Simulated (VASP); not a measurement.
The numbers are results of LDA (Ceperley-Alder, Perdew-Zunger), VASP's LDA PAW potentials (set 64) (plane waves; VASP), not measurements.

VASP ran on this input.

**POSCAR**
```
NbN
1
    0.0000000000     2.1950000000     2.1950000000
    2.1950000000     0.0000000000     2.1950000000
    2.1950000000     2.1950000000     0.0000000000
Nb N
1 1
Direct
  0.0000000000   0.0000000000   0.0000000000
  0.5000000000   0.5000000000   0.5000000000
```

### INCAR
```
SYSTEM = NbN
PREC = Accurate
ENCUT = 400
EDIFF = 1E-6
NELM = 100
ALGO = Normal
LREAL = .FALSE.
LASPH = .TRUE.
ISMEAR = 0
SIGMA = 0.136
LMAXMIX = 4
LWAVE = .FALSE.
LCHARG = .FALSE.
ISIF = 2
```

File KPOINTS:
```
Automatic mesh
0
Gamma
17 17 17
0 0 0
```

POTCAR, in this order: Nb_sv N (LDA.64 set). Program: vasp_std.

The resulting files:

**OSZICAR**
```
       N       E                     dE             d eps       ncg     rms          rms(c)
DAV:   1     0.137356289641E+03    0.13736E+03   -0.89410E+03  4306   0.120E+03
DAV:   2    -0.185992699229E+02   -0.15596E+03   -0.15030E+03  5309   0.447E+02
DAV:   3    -0.257905994010E+02   -0.71913E+01   -0.69981E+01  5915   0.820E+01
DAV:   4    -0.262245212883E+02   -0.43392E+00   -0.43260E+00  6351   0.199E+01
DAV:   5    -0.262434109533E+02   -0.18890E-01   -0.18874E-01  6364   0.307E+00    0.128E+01
DAV:   6    -0.230515095435E+02    0.31919E+01   -0.15630E+01  6871   0.379E+01    0.480E+00
DAV:   7    -0.228671758065E+02    0.18433E+00   -0.81930E-01  6448   0.926E+00    0.289E+00
DAV:   8    -0.228407694982E+02    0.26406E-01   -0.17643E-01  5843   0.422E+00    0.827E-01
DAV:   9    -0.228374215577E+02    0.33479E-02   -0.30588E-02  5770   0.179E+00    0.452E-01
DAV:  10    -0.228370961841E+02    0.32537E-03   -0.20196E-03  6958   0.475E-01    0.144E-01
DAV:  11    -0.228370155420E+02    0.80642E-04   -0.52206E-04  5572   0.220E-01    0.385E-02
DAV:  12    -0.228370127382E+02    0.28038E-05   -0.45129E-05  5400   0.688E-02    0.100E-02
DAV:  13    -0.228370118796E+02    0.85854E-06   -0.39943E-06  5292   0.216E-02
   1 F= -.22837012E+02 E0= -.22832871E+02  d E =-.828135E-02
```

File OUTCAR:
```
------------------------ aborting loop because EDIFF is reached ----------------------------------------
  FORCE on cell =-STRESS in cart. coord.  units (eV):
  Direction    XX          YY          ZZ          XY          YZ          ZX
  --------------------------------------------------------------------------------------
  Total       -1.5192220     -1.5192220     -1.5192220      0.0000000      0.0000000      0.0000000
  in kB     -115.0795750   -115.0795750   -115.0795750      0.0000000      0.0000000      0.0000000
  external PRESSURE =    -115.0795750 kB  Pullay stress =       0.0000000 kB
  volume of cell :       21.15
      direct lattice vectors                 reciprocal lattice vectors
     0.000000000  2.195000000  2.195000000    -0.227790433  0.227790433  0.227790433
     2.195000000  0.000000000  2.195000000     0.227790433 -0.227790433  0.227790433
     2.195000000  2.195000000  0.000000000     0.227790433  0.227790433 -0.227790433
  FREE ENERGIE OF THE ION-ELECTRON SYSTEM (eV)
  ---------------------------------------------------
  free  energy   TOTEN  =       -22.8370118796 eV

  energy  without entropy=      -22.8287305248  energy(sigma->0) =      -22.83287120
```
(Selected blocks of OUTCAR.)

At this cut-off the stress carries a Pulay error, which pulls relaxed volumes low.

The structure is a typed NbN crystal (Fm-3m). The cell was not relaxed at this level. The run is one of a series of settings (GGA removed, POTCAR Nb_sv N (LDA.64 set) against the base run), some of them coarse on purpose. VASP warned that the highest band is occupied, so more bands are needed.
